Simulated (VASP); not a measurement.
# CH₂BrF: screened Coulomb integrals of an active space by constrained RPA

CH₂BrF, molecule in box, 5 atoms in the cell.

| Functional | Screened Coulomb integral, mean over all pairs of target states (eV) | Bare Coulomb integral, mean over all pairs (eV) | Screened exchange between different states, mean (eV) | Bare exchange between different states, mean (eV) | Time (s) |
|---|---|---|---|---|---|
| LDA | 7.36 | 9.83 | 0.29 | 0.41 | 261 |
| PBE | 6.20 | 7.92 | 0.14 | 0.21 | 232 |
| r2SCAN | 7.61 | 9.94 | 0.31 | 0.43 | 735 |
| PBE0 | 6.06 | 7.27 | 0.06 | 0.07 | 276 |
| HSE06 | 5.96 | 7.30 | 0.06 | 0.08 | 261 |

Limits: the cutoff lies under the usual one of these potentials, so the numbers hold a basis-set error; the molecule sits in a small periodic box, and no larger one was tried; rows 2, 4, 5: state 2 reaches far out, so the box's size bears on the integrals with it.

## Input of the first row

INCAR.step1:
```
SYSTEM = H2CBrF
ALGO = Normal
EDIFF = 1E-7
ENCUT = 420
GGA = CA
ISMEAR = -1
LASPH = .True.
LCHARG = .False.
LWAVE = .True.
NELM = 150
PREC = Accurate
SIGMA = 0.02
```

INCAR.step2, as INCAR.step1 but for:
```
- ALGO = Normal
- NELM = 150
+ ALGO = Exact
+ LOPTICS = .True.
+ NBANDS = 130
+ NELM = 1
```

INCAR.step3:
```
SYSTEM = H2CBrF
ALGO = CRPA
ENCUT = 420
ENCUTGW = 90
GGA = CA
ISMEAR = -1
LASPH = .True.
LCHARG = .False.
LOCALIZED_BASIS = BLOCH
LWAVE = .False.
NBANDS = 132
NCRPA_BANDS = 10 11
NTARGET_STATES = 10 11
PREC = Accurate
PRECFOCK = Fast
SIGMA = 0.02
```

KPOINTS:
```
k-points
0
Gamma
  1 1 1
```

POSCAR:
```
H2CBrF
1.0
    7.3500000000      0.0000000000      0.0000000000
    0.0000000000      6.8800000000      0.0000000000
    0.0000000000      0.0000000000      6.9300000000
F C Br H
1 1 1 2
Direct
    0.6436054500      0.6369404100      0.5076911900
    0.5705578300      0.4570857500      0.4952236700
    0.3399591800      0.4649636600      0.3607647900
    0.6600408200      0.3630595900      0.4119624800
    0.5433877600      0.4011555200      0.6392352100
```

Commands (each step's output is kept before the next begins):
```
cat potpaw_LDA.64/F_GW/POTCAR potpaw_LDA.64/C_GW/POTCAR potpaw_LDA.64/Br_GW/POTCAR potpaw_LDA.64/H_GW/POTCAR > POTCAR
cp INCAR.step1 INCAR
mpirun -np 4 vasp_std > vasp.out
cp INCAR.step2 INCAR
mpirun -np 4 vasp_std > vasp.out
cp INCAR.step3 INCAR
mpirun -np 4 vasp_std > vasp.out
```

Changes of the last row against the first:
```
(all steps)
- GGA = CA
+ GGA = PE
+ LHFCALC = True
+ HFSCREEN = 0.2
- cat potpaw_LDA.64/F_GW/POTCAR potpaw_LDA.64/C_GW/POTCAR potpaw_LDA.64/Br_GW/POTCAR potpaw_LDA.64/H_GW/POTCAR > POTCAR
+ cat potpaw_PBE.64/F_GW/POTCAR potpaw_PBE.64/C_GW/POTCAR potpaw_PBE.64/Br_GW/POTCAR potpaw_PBE.64/H_GW/POTCAR > POTCAR
```

VASP 6.6.1 took 261 s on 4 cores (Intel Xeon Platinum 8488C (Sapphire Rapids)), a shared host.
